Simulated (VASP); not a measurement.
```
CELL_PARAMETERS angstrom
      0.00000     2.98233     2.98233
      2.98233     0.00000     2.98233
      2.98233     2.98233     0.00000
ATOMIC_POSITIONS crystal
  Hg 0.00000 0.00000 0.00000
  S  0.25000 0.25000 0.25000
```

Calculation: LDA (Ceperley-Alder, Perdew-Zunger), VASP's LDA PAW potentials (set 64) (plane waves; VASP). Numerical set-up: 300 eV cut-off, 7×7×7 Γ-centred mesh, Fermi-Dirac smearing of 0.020 eV, potentials Hg S.

### Question
Give the stress tensor in GPa (positive for a compressed cell).

### Answer

```
-4.21   0.00   0.00
 0.00  -4.21   0.00
 0.00   0.00  -4.21
```
The pressure is its mean diagonal, -4.21 GPa.

The structure is a typed HgS crystal (F-43m). The cell was not relaxed at this level.
